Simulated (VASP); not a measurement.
# Which face does Zn expose?, part 2 of 3

Which face of Zn is cheapest, and which holds its electrons hardest?

VASP 6.6.1; PBE; plane waves and PAW (Zn).

So far. Step 3 (The bulk reference, job self-consistent run, k-mesh …): The run ends at a pressure of 0.39 GPa.

## 4. Relaxing the slab, 8 atoms, face Zn(0001)

System of this step: Zn(0001). The cell holds 8 atoms: 8 Zn. Cell: a = 2.653 Å, b = 2.653 Å, c = 32.426 Å, α = 90.0°, β = 90.0°, γ = 60.0°. It derives from Zn. 8 layers of hcp Zn, cut at this functional's lattice. Vacuum lies along c.

All atoms relax at the fixed cell.

INCAR reads:

```
SYSTEM = Zn
PREC = Normal
ENCUT = 320
EDIFF = 1E-05
NELM = 120
ISMEAR = 1
SIGMA = 0.15
LREAL = .FALSE.
ALGO = Fast
GGA = PE
NBANDS = 59
LORBIT = 11
LWAVE = .FALSE.
LCHARG = .FALSE.
KPAR = 4
IBRION = 2
NSW = 40
ISIF = 2
EDIFFG = -0.03
POTIM = 0.4
MAXMIX = 40
```

POSCAR reads:

```
Zn
1.0
    2.6530587650      0.0000000000      0.0000000000
    1.3265293825      2.2976162882      0.0000000000
    0.0000000000      0.0000000000     32.4259284535
Zn
8
Direct
    0.6666666700      0.6666666700      0.2312963800
    0.0000000000      0.0000000000      0.3080688500
    0.6666666700      0.6666666700      0.3848413100
    0.0000000000      0.0000000000      0.4616137700
    0.6666666700      0.6666666700      0.5383862300
    0.0000000000      0.0000000000      0.6151586900
    0.6666666700      0.6666666700      0.6919311500
    0.0000000000      0.0000000000      0.7687036200
```

KPOINTS reads:

```
Automatic mesh
0
Gamma
15 15 1
0 0 0
```

PAW data sets: Zn (PBE family, release 64).

Command:

```sh
$ mpirun -np 4 vasp_std
```

What it wrote:

```text
[banner, memory and clock lines left out]
running    4 mpi-ranks, on    1 nodes
 distrk:  each k-point on    1 cores,    4 groups
 distr:  one band on    1 cores,    1 groups

 POSCAR found type information on POSCAR Zn
 POSCAR found :  1 types and       8 ions
 LDA part: xc-table for (Slater+PW92), standard interpolation
 POSCAR, INCAR and KPOINTS ok, starting setup
 FFT: planning ... GRIDC
 FFT: planning ... GRID_SOFT
 FFT: planning ... GRID
 WAVECAR not read
 entering main loop
       N       E                     dE             d eps       ncg     rms          rms(c)
DAV:   1     0.578381016502E+03    0.57838E+03   -0.36042E+04  3290   0.164E+03
DAV:   2     0.456337260960E+02   -0.53275E+03   -0.51483E+03  3194   0.381E+02
DAV:   3    -0.826393365298E+01   -0.53898E+02   -0.53209E+02  3447   0.134E+02
DAV:   4    -0.942559657065E+01   -0.11617E+01   -0.11575E+01  3437   0.218E+01
DAV:   5    -0.943260616482E+01   -0.70096E-02   -0.70061E-02  3496   0.132E+00    0.773E+00
RMM:   6    -0.871253664746E+01    0.72007E+00   -0.38702E+00  3186   0.141E+01    0.596E+00
RMM:   7    -0.869224482759E+01    0.20292E-01   -0.10350E-01  3209   0.261E+00    0.322E+00
RMM:   8    -0.906267136306E+01   -0.37043E+00   -0.10072E-01  3199   0.140E+00    0.207E+00
RMM:   9    -0.865068392275E+01    0.41199E+00   -0.63327E-02  3207   0.128E+00    0.210E-01
RMM:  10    -0.864784741241E+01    0.28365E-02   -0.29915E-03  3212   0.356E-01    0.853E-02
RMM:  11    -0.864745269578E+01    0.39472E-03   -0.29011E-04  3197   0.996E-02    0.430E-02
RMM:  12    -0.864748609437E+01   -0.33399E-04   -0.10150E-04  2776   0.468E-02    0.183E-02
RMM:  13    -0.864746223369E+01    0.23861E-04   -0.22480E-05  2059   0.236E-02    0.604E-03
RMM:  14    -0.864748464154E+01   -0.22408E-04   -0.63437E-06  1902   0.100E-02    0.407E-03
RMM:  15    -0.864752051248E+01   -0.35871E-04   -0.68376E-06  1871   0.967E-03    0.307E-03
RMM:  16    -0.864753333080E+01   -0.12818E-04   -0.14965E-06  1293   0.407E-03    0.240E-03
RMM:  17    -0.864754197478E+01   -0.86440E-05   -0.15369E-06  1533   0.414E-03
   1 F= -.86475420E+01 E0= -.86475630E+01  d E =-.864754E+01
 curvature:   0.00 expect dE= 0.000E+00 dE for cont linesearch  0.000E+00
 trial: gam= 0.00000 g(F)=  0.426E-03 g(S)=  0.000E+00 ort = 0.000E+00 (trialstep = 0.100E+01)
 search vector abs. value=  0.426E-03
 bond charge predicted
       N       E                     dE             d eps       ncg     rms          rms(c)
DAV:   1    -0.864792463377E+01   -0.39130E-03   -0.81686E-02  3437   0.127E+00    0.132E-02
RMM:   2    -0.864794092771E+01   -0.16294E-04   -0.19585E-04  3101   0.855E-02    0.779E-03
RMM:   3    -0.864794965220E+01   -0.87245E-05   -0.21433E-05  1945   0.238E-02
   2 F= -.86479497E+01 E0= -.86479852E+01  d E =-.407677E-03
 ZBRENT: can't locate minimum, use default step
 trial-energy change:   -0.000408  1 .order   -0.000392   -0.000426   -0.000358
 step:   4.0000(harm=  6.3063)  dis= 0.00943  next Energy=    -8.648884 (dE=-0.134E-02)
 bond charge predicted
       N       E                     dE             d eps       ncg     rms          rms(c)
DAV:   1    -0.864867710956E+01   -0.73618E-03   -0.73584E-01  3330   0.382E+00    0.394E-02
RMM:   2    -0.864881280452E+01   -0.13569E-03   -0.16733E-03  3195   0.254E-01    0.763E-03
RMM:   3    -0.864885539480E+01   -0.42590E-04   -0.17051E-04  3086   0.648E-02    0.598E-03
RMM:   4    -0.864886767797E+01   -0.12283E-04   -0.30107E-05  2031   0.294E-02    0.386E-03
RMM:   5    -0.864887552390E+01   -0.78459E-05   -0.61471E-06  1815   0.132E-02
   3 F= -.86488755E+01 E0= -.86489538E+01  d E =-.133355E-02
 curvature:  -2.56 expect dE=-0.364E-03 dE for cont linesearch -0.319E-03
 trial: gam=-0.20630 g(F)=  0.142E-03 g(S)=  0.000E+00 ort = 0.230E-03 (trialstep = 0.160E+01)
 search vector abs. value=  0.656E-04
 reached required accuracy - stopping structural energy minimisation
```

The job ended after 19 s (4 MPI ranks of Intel Xeon 6975P-C (Granite Rapids), shared host; peak memory 0.88 GiB; 74 s of CPU time).

OUTCAR, selected parts (step 4):

```text
  LATTYP: Found a hexagonal cell.
 ALAT       =     2.6530587650
 C/A-ratio  =    12.2220920552

 Subroutine GETGRP returns: Found 12 space group operations
 (whereof  6 operations were pure point group operations)

The static configuration has the point symmetry C_3v.
 The point group associated with its full space group is D_3d.

 Found     27 irreducible k-points:

   k-points           NKPTS =     27   k-points in BZ     NKDIM =     27   number of bands    NBANDS=     59

   dimension x,y,z NGX =    12 NGY =   12 NGZ =  144
   dimension x,y,z NGXF=    24 NGYF=   24 NGZF=  288

   ENCUT  =  320.0 eV  23.52 Ry    4.85 a.u.   3.87  3.87 47.30*2*pi/ulx,y,z

   NELECT =      96.0000    total number of electrons

 E-fermi :   0.4242

 k-point     1 :       0.0000    0.0000    0.0000
  band No.  band energies     occupation
    ...
     46      -6.1431      2.00000
     47      -5.0868      2.00000
     48      -3.7479      2.00000
     49      -2.6596      2.00000
     50      -0.9847      2.00000
     51       0.6876     -0.03237
     52       2.3126     -0.00000
     53       3.6085      0.00000
     54       4.3677      0.00000
     55       4.6186      0.00000
    ...

 k-point     2 :       0.0667   -0.0000    0.0000
  band No.  band energies     occupation
    ...
     46      -5.9840      2.00000
     47      -4.9498      2.00000
     48      -3.6461      2.00000
     49      -2.4805      2.00000
     50      -0.8474      2.00000
     51       0.8171     -0.00134
     52       2.4378     -0.00000
     53       3.7325      0.00000
     54       4.4950      0.00000
     55       4.7445      0.00000
    ...

  Total       -1.3997836     -1.3997836      0.9761146      0.0000000      0.0000000     -0.0000000
  in kB      -11.3463112    -11.3463112      7.9121515      0.0000000      0.0000000     -0.0000000
  external PRESSURE =      -4.9268236 kB  Pullay stress =       0.0000000 kB

  energy-cutoff  :      320.00
  volume of cell :      197.66
      direct lattice vectors                 reciprocal lattice vectors
     2.653058765  0.000000000  0.000000000     0.376923426 -0.217616842  0.000000000
     1.326529382  2.297616288  0.000000000     0.000000000  0.435233683  0.000000000
     0.000000000  0.000000000 32.425928453     0.000000000  0.000000000  0.030839518

 POSITION                                       TOTAL-FORCE (eV/Angst)
 -----------------------------------------------------------------------------------
      2.65306      1.53174      7.49699        -0.000000      0.000000     -0.014403
      0.00000      0.00000      9.99163        -0.000000     -0.000000     -0.002492
      2.65306      1.53174     12.47349         0.000000      0.000000     -0.028393
      0.00000      0.00000     14.95883        -0.000000     -0.000000     -0.028741
      2.65306      1.53174     17.46710         0.000000     -0.000000      0.028741
      0.00000      0.00000     19.95244        -0.000000     -0.000000      0.028393
      2.65306      1.53174     22.43430         0.000000      0.000000      0.002492
      0.00000      0.00000     24.92894         0.000000     -0.000000      0.014403
 -----------------------------------------------------------------------------------
    total drift:                               -0.000006     -0.000003     -0.000001

  FREE ENERGIE OF THE ION-ELECTRON SYSTEM (eV)
  ---------------------------------------------------
  free  energy   TOTEN  =        -8.6488755239 eV

  energy  without entropy=       -8.6491104556  energy(sigma->0) =       -8.64895383

 total charge
# of ion       s       p       d       tot
------------------------------------------
    1        0.604   0.409   9.709  10.722
    2        0.598   0.451   9.712  10.761
    3        0.595   0.451   9.713  10.759
    4        0.598   0.446   9.714  10.758
    5        0.598   0.446   9.714  10.758
    6        0.595   0.451   9.713  10.759
    7        0.598   0.451   9.712  10.761
    8        0.604   0.409   9.709  10.722
--------------------------------------------------
tot          4.790   3.515  77.697  86.001

[... 1 part as in an earlier step ...]

[... 7 further parts left out ...]
```

The run keeps the 12 symmetry operations of its start, so it cannot find a distortion of lower symmetry.

Step by step:

```tsv
step	energy less that of the first step (eV)	largest force (eV/Å)
1	0.0000	0.0611
2	-0.0004	0.0501
3	-0.0013	0.0287
```

The relaxed structure:

```xyz
8
Lattice="2.6531 0.0000 0.0000 1.3265 2.2976 0.0000 0.0000 0.0000 32.4259" Properties=species:S:1:pos:R:3
Zn    2.6531    1.5317    7.4970
Zn    0.0000    0.0000    9.9916
Zn    2.6531    1.5317   12.4735
Zn    0.0000    0.0000   14.9588
Zn    2.6531    1.5317   17.4671
Zn    0.0000    0.0000   19.9524
Zn    2.6531    1.5317   22.4343
Zn    0.0000    0.0000   24.9289
```

Numbers from this step:

- electronic cycles: 25
- electrons: 96
- free energy (TOTEN): -8.649 eV
- energy at zero smearing: -8.649 eV
- Fermi energy: 0.4242 eV

The run ended after 3 ionic steps, 0.001 eV below its first step, once the forces on the free atoms met EDIFFG = -0.03.

## 5. Vacuum level and density of states, 8 atoms, face Zn(0001)

A static run writes the electrostatic potential without exchange and correlation (LVHAR), which is flat in the vacuum and gives the level to count from. The dipole correction cancels the field that unlike faces would set up across the vacuum.

INCAR reads:

```
SYSTEM = Zn
PREC = Normal
ENCUT = 320
EDIFF = 1E-06
NELM = 120
ISMEAR = 1
SIGMA = 0.15
LREAL = .FALSE.
ALGO = Fast
GGA = PE
NBANDS = 59
LORBIT = 11
LWAVE = .FALSE.
LCHARG = .TRUE.
KPAR = 4
IDIPOL = 3
LDIPOL = .TRUE.
DIPOL = 0.5 0.5 0.5
LVHAR = .TRUE.
LVACPOTAV = .TRUE.
NEDOS = 1500
```

POSCAR reads:

```
Zn
1.0
    2.6530587650      0.0000000000      0.0000000000
    1.3265293825      2.2976162882      0.0000000000
    0.0000000000      0.0000000000     32.4259284535
Zn
8
Direct
    0.6666666700      0.6666666700      0.2312035498
    0.0000000000      0.0000000000      0.3081371036
    0.6666666700      0.6666666700      0.3846764380
    0.0000000000      0.0000000000      0.4613230996
    0.6666666700      0.6666666700      0.5386769004
    0.0000000000      0.0000000000      0.6153235620
    0.6666666700      0.6666666700      0.6918628964
    0.0000000000      0.0000000000      0.7687964502
```

KPOINTS is that of step 4.

Command:

```sh
$ mpirun -np 4 vasp_std
```

What it wrote:

```text
[... set-up lines as in an earlier step ...]
 entering main loop
       N       E                     dE             d eps       ncg     rms          rms(c)
DAV:   1     0.578450773494E+03    0.57845E+03   -0.36041E+04  3290   0.164E+03
DAV:   2     0.456040273179E+02   -0.53285E+03   -0.51505E+03  3194   0.381E+02
DAV:   3    -0.826712203349E+01   -0.53871E+02   -0.53196E+02  3410   0.134E+02
DAV:   4    -0.942664280406E+01   -0.11595E+01   -0.11555E+01  3458   0.218E+01
DAV:   5    -0.943351363123E+01   -0.68708E-02   -0.68679E-02  3518   0.131E+00    0.772E+00
RMM:   6    -0.871337958417E+01    0.72013E+00   -0.38683E+00  3433   0.141E+01    0.595E+00
RMM:   7    -0.869169888616E+01    0.21681E-01   -0.10283E-01  3540   0.261E+00    0.321E+00
RMM:   8    -0.903891988056E+01   -0.34722E+00   -0.96550E-02  3706   0.137E+00    0.200E+00
RMM:   9    -0.865187020435E+01    0.38705E+00   -0.58866E-02  3676   0.124E+00    0.207E-01
RMM:  10    -0.864915552281E+01    0.27147E-02   -0.29701E-03  3598   0.352E-01    0.838E-02
RMM:  11    -0.864878581500E+01    0.36971E-03   -0.30387E-04  3593   0.993E-02    0.425E-02
RMM:  12    -0.864881702475E+01   -0.31210E-04   -0.99966E-05  3619   0.456E-02    0.179E-02
RMM:  13    -0.864879400235E+01    0.23022E-04   -0.23061E-05  3623   0.234E-02    0.592E-03
RMM:  14    -0.864881790088E+01   -0.23899E-04   -0.67841E-06  2680   0.103E-02    0.390E-03
RMM:  15    -0.864885445159E+01   -0.36551E-04   -0.74342E-06  2648   0.902E-03    0.297E-03
RMM:  16    -0.864886626960E+01   -0.11818E-04   -0.14671E-06  2403   0.389E-03    0.225E-03
RMM:  17    -0.864887451941E+01   -0.82498E-05   -0.13873E-06  2369   0.329E-03    0.184E-03
RMM:  18    -0.864887855596E+01   -0.40365E-05   -0.20898E-07  2090   0.174E-03    0.173E-03
RMM:  19    -0.864888243403E+01   -0.38781E-05   -0.10363E-07  1487   0.113E-03    0.173E-03
RMM:  20    -0.864888496712E+01   -0.25331E-05   -0.23271E-08   984   0.868E-04    0.168E-03
RMM:  21    -0.864888652941E+01   -0.15623E-05   -0.25238E-08   950   0.871E-04    0.167E-03
RMM:  22    -0.864888705395E+01   -0.52454E-06   -0.15754E-08   825   0.824E-04
 -----------------------------------------------------------------------------
|                                                                             |
|           W    W    AA    RRRRR   N    N  II  N    N   GGGG   !!!           |
|           W    W   A  A   R    R  NN   N  II  NN   N  G    G  !!!           |
|           W    W  A    A  R    R  N N  N  II  N N  N  G       !!!           |
|           W WW W  AAAAAA  RRRRR   N  N N  II  N  N N  G  GGG   !            |
|           WW  WW  A    A  R   R   N   NN  II  N   NN  G    G                |
|           W    W  A    A  R    R  N    N  II  N    N   GGGG   !!!           |
|                                                                             |
|     Did not find any points to average over, which means that no vacuum     |
|     field-free region was found. Please increase the size of  your cell     |
|     in the dimension of the dipole correction to obtain accurate            |
|     workfunction values.                                                    |
|                                                                             |
 -----------------------------------------------------------------------------

   1 F= -.86488871E+01 E0= -.86489656E+01  d E =0.235738E-03
```

Run time: 16 s. Hardware: 4 MPI ranks; peak memory 0.84 GiB; 63 s of CPU time.

Parts of OUTCAR (step 5):

```text
   NELECT =      96.0000    total number of electrons

 dipolmoment           0.000000      0.000000      0.000000 electrons x Angstroem

 E-fermi :   0.4227

 k-point     1 :       0.0000    0.0000    0.0000
  band No.  band energies     occupation
    ...
     46      -6.1445      2.00000
     47      -5.0883      2.00000
     48      -3.7494      2.00000
     49      -2.6611      2.00000
     50      -0.9861      2.00000
     51       0.6864     -0.03224
     52       2.3127     -0.00000
     53       3.6114      0.00000
     54       4.3848      0.00000
     55       4.5678      0.00000
    ...

  Total       -1.4448909     -1.4448909      0.9306361      0.0000000     -0.0000000      0.0000000
  in kB      -11.7119406    -11.7119406      7.5435139      0.0000000     -0.0000000      0.0000000
  external PRESSURE =      -5.2934557 kB  Pullay stress =       0.0000000 kB

 POSITION                                       TOTAL-FORCE (eV/Angst)
 -----------------------------------------------------------------------------------
      2.65306      1.53174      7.49699        -0.000000      0.000000     -0.015954
      0.00000      0.00000      9.99163        -0.000000     -0.000000     -0.001785
      2.65306      1.53174     12.47349         0.000000     -0.000000     -0.030108
      0.00000      0.00000     14.95883        -0.000000     -0.000000     -0.030675
      2.65306      1.53174     17.46710         0.000000      0.000000      0.030675
      0.00000      0.00000     19.95244        -0.000000      0.000000      0.030108
      2.65306      1.53174     22.43430         0.000000      0.000000      0.001785
      0.00000      0.00000     24.92894         0.000000     -0.000000      0.015954
 -----------------------------------------------------------------------------------
    total drift:                               -0.000006     -0.000003     -0.000001

  FREE ENERGIE OF THE ION-ELECTRON SYSTEM (eV)
  ---------------------------------------------------
  free  energy   TOTEN  =        -8.6488870540 eV

  energy  without entropy=       -8.6491227916  energy(sigma->0) =       -8.64896563

 vacuum level on the upper side and lower side of the slab         4.442         4.442

[... 9 parts as in an earlier step ...]

[... 8 further parts left out ...]
```

This step gave:

```yaml
electronic_cycles: 22
fermi_energy: 0.4227 eV
dipole_moment: 0, 0, 0 e·Å
vacuum_levels: 4.442, 4.442 eV
work_functions_of_the_upper_and_lower_face: 4.019, 4.019 eV
```

The planar average of the electrostatic potential oscillates, so the rows of the table below give means over windows of 2.48 Å about each position, cut where the curve ends. Its maxima inside the range that stand out by 2 % of the span (Å: eV): 8.8: 0.688, 11.3: 0.572, 13.7: 0.576, 16.2: 0.649, 18.7: 0.576, 21.2: 0.572, 23.6: 0.688. Its minima: 7.5: -5.84, 10.0: -6.09, 12.5: -6.18, 15.0: -6.14, 17.5: -6.14, 19.9: -6.18, 22.4: -6.09, 24.9: -5.84.

Zero at the Fermi level. The planar average of the electrostatic potential by height; means over each step:

```tsv
height (Å)	planar average of the electrostatic potential (eV)
1.24	4.03
3.72	4.02
6.20	0.621
8.68	-3.09
11.16	-3.26
13.64	-3.26
16.12	-3.18
18.60	-3.26
21.08	-3.27
23.56	-3.11
26.04	-0.109
28.52	4.01
31.00	4.03
```

Density of states in the PAW spheres, an atom over height of the layer and energy from the Fermi level.

Values in states/eV, 22 rows by 8 columns, each cell a mean:
```
0.135 0.167 0.170 0.158 0.158 0.170 0.167 0.135
0.135 0.152 0.207 0.194 0.194 0.207 0.152 0.135
0.073 0.088 0.124 0.125 0.125 0.124 0.088 0.073
0.074 0.052 0.050 0.050 0.050 0.050 0.052 0.074
0.182 0.147 0.131 0.152 0.152 0.131 0.147 0.182
0.178 0.207 0.133 0.132 0.132 0.133 0.207 0.178
0.145 0.212 0.180 0.216 0.216 0.180 0.212 0.145
0.229 0.187 0.226 0.155 0.155 0.226 0.187 0.229
0.131 0.123 0.161 0.159 0.159 0.161 0.123 0.131
0.146 0.146 0.163 0.184 0.184 0.163 0.146 0.146
0.189 0.185 0.180 0.195 0.195 0.180 0.185 0.189
0.160 0.146 0.122 0.128 0.128 0.122 0.146 0.160
0.112 0.138 0.113 0.116 0.116 0.113 0.138 0.112
0.190 0.186 0.193 0.194 0.194 0.193 0.186 0.190
0.167 0.191 0.207 0.156 0.156 0.207 0.191 0.167
0.150 0.163 0.178 0.195 0.195 0.178 0.163 0.150
0.135 0.118 0.117 0.140 0.140 0.117 0.118 0.135
0.139 0.135 0.124 0.104 0.104 0.124 0.135 0.139
0.207 0.198 0.170 0.188 0.188 0.170 0.198 0.207
0.119 0.134 0.126 0.123 0.123 0.126 0.134 0.119
0.124 0.150 0.163 0.134 0.134 0.163 0.150 0.124
0.131 0.123 0.157 0.149 0.149 0.157 0.123 0.131
```
Columns: height of the layer (Å) from 7.5 to 24.9; rows upwards: energy from the Fermi level (eV) from -4.9 to 0.5.

Valence density in the ca plane at fractional y = 0.000, with atoms of Zn within 0.2 Å of it. It is the smooth field of the valence electrons, not physical close to the nuclei.

Ten steps, logarithmic in the rise over the least value, from '0' (0 e/Å³) to '9' (17 e/Å³), each cell a mean:
```
26897211111111369962111111113798510000000000
13664211122111246642111221112566310000000000
12222111222211122221112222111232110000000000
11111111233211111111112332111111100000000000
11221111233211112211112332111122100000000000
12453111122211134431112221112354210000000000
25886211111111258852111111113687410000000000
26997311111111379973111111114899610000000000
```
Columns run along c (16.0 Å, from fractional 0.43 to 0.92 of the cell), rows up along a (2.7 Å). Atoms in or near the plane, at fractional coordinates: Zn at (0.46, 0.00), Zn at (0.62, 0.00), Zn at (0.77, 0.00).

The map of layer states is cut here 0.5 eV above the Fermi level, so it leaves out the states above that, and it starts at -5 eV, leaving out a taller peak below that would set the scale.

The vacuum level lies 4.02 eV above the Fermi level at the upper face; both faces agree, as the slab has next to no dipole.

The program found no field-free point at its default tolerance, but its printed level agrees with the flat part of the planar average.

On this mesh the fine structure of the density of states is sampling noise, and high empty states may be cut by the number of bands.

[end of part 2 of 3]

[Lines on the potential files, build, host, timing and source positions are cut from VASP's logs without a mark.]

[Logs are printed without paths, hosts, clocks, repeated set-up lines and the standing remarks that a program may print on its own settings, such as how far it seeks lower states.]

[Hosts, paths, dates, database ids (printed as entryN), source tags and the programs' standing remarks are cut or masked in the printed files.]

[Runs that stopped without an error message from VASP are left out.]

[In band tables of VASP the shares of atoms and orbitals are scaled to a sum of 1 inside the atoms' spheres.]
